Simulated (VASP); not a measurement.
Output of a VASP run:

**OSZICAR**
```
       N       E                     dE             d eps       ncg     rms          rms(c)
DAV:   1     0.728013214223E+02    0.72801E+02   -0.71097E+03   480   0.117E+03
DAV:   2    -0.495343884372E+01   -0.77755E+02   -0.73542E+02   572   0.214E+02
DAV:   3    -0.917249221284E+01   -0.42191E+01   -0.41876E+01   648   0.447E+01
DAV:   4    -0.938588630208E+01   -0.21339E+00   -0.21310E+00   756   0.946E+00
DAV:   5    -0.938847268926E+01   -0.25864E-02   -0.25860E-02   632   0.111E+00    0.186E+01
DAV:   6    -0.927348945647E+01    0.11498E+00   -0.17513E-01   572   0.255E+00    0.112E+01
DAV:   7    -0.925436592542E+01    0.19124E-01   -0.17966E-01   664   0.296E+00    0.727E-01
DAV:   8    -0.925103922337E+01    0.33267E-02   -0.24702E-02   580   0.825E-01    0.252E-01
DAV:   9    -0.925115681404E+01   -0.11759E-03   -0.85710E-04   616   0.229E-01    0.697E-02
DAV:  10    -0.925117555232E+01   -0.18738E-04   -0.55267E-05   756   0.494E-02    0.235E-02
DAV:  11    -0.925117802629E+01   -0.24740E-05   -0.33001E-06   620   0.151E-02    0.102E-02
DAV:  12    -0.925117803760E+01   -0.11311E-07   -0.40223E-07   756   0.368E-03
   1 F= -.92511780E+01 E0= -.92511780E+01  d E =-.123219E-12
```

**OUTCAR**
```
------------------------ aborting loop because EDIFF is reached ----------------------------------------
  FORCE on cell =-STRESS in cart. coord.  units (eV):
  Direction    XX          YY          ZZ          XY          YZ          ZX
  --------------------------------------------------------------------------------------
  Total        0.5355450      0.5355450      0.5355450      0.0000000     -0.0000000      0.0000000
  in kB       12.6712937     12.6712937     12.6712937      0.0000000     -0.0000000      0.0000000
  external PRESSURE =      12.6712937 kB  Pullay stress =       0.0000000 kB
  volume of cell :       67.72
      direct lattice vectors                 reciprocal lattice vectors
     0.000000000  3.235081200  3.235081200    -0.154555626  0.154555626  0.154555626
     3.235081200  0.000000000  3.235081200     0.154555626 -0.154555626  0.154555626
     3.235081200  3.235081200  0.000000000     0.154555626  0.154555626 -0.154555626
 POSITION                                       TOTAL-FORCE (eV/Angst)
 -----------------------------------------------------------------------------------
      0.00000      0.00000      0.00000         0.000000      0.000000     -0.000000
      3.23508      3.23508      3.23508        -0.000000      0.000000      0.000000
 -----------------------------------------------------------------------------------
    total drift:                                0.000000      0.000000      0.000000
  FREE ENERGIE OF THE ION-ELECTRON SYSTEM (eV)
  ---------------------------------------------------
  free  energy   TOTEN  =        -9.2511780376 eV

  energy  without entropy=       -9.2511780376  energy(sigma->0) =       -9.25117804
```
(Selected blocks of OUTCAR.)

File POSCAR:
```
SrTe
1
    0.0000000000     3.2350812005     3.2350812005
    3.2350812005     0.0000000000     3.2350812005
    3.2350812005     3.2350812005     0.0000000000
Sr Te
1 1
Direct
  0.0000000000   0.0000000000   0.0000000000
  0.5000000000   0.5000000000   0.5000000000
```

Q: Write an INCAR and KPOINTS that could have produced this output.

A: Several could match; the one computed here: the input of the run itself, LDA (Ceperley-Alder, Perdew-Zunger), plane waves, VASP's LDA PAW potentials (set 64).

File KPOINTS:
```
Automatic mesh
0
Gamma
7 7 7
0 0 0
```

INCAR:
```
SYSTEM = SrTe
PREC = Accurate
ENCUT = 520
EDIFF = 1E-7
NELM = 100
ALGO = Normal
LREAL = .FALSE.
LASPH = .TRUE.
ISMEAR = 0
SIGMA = 0.05
LMAXMIX = 4
LWAVE = .FALSE.
LCHARG = .FALSE.
ISIF = 2
```

POTCAR, in this order: Sr_sv Te (LDA.64 set). Program: vasp_std.

The compound is SrTe in the rock salt structure. This cell is one point of a volume scan, at 0.97 of the reference volume.
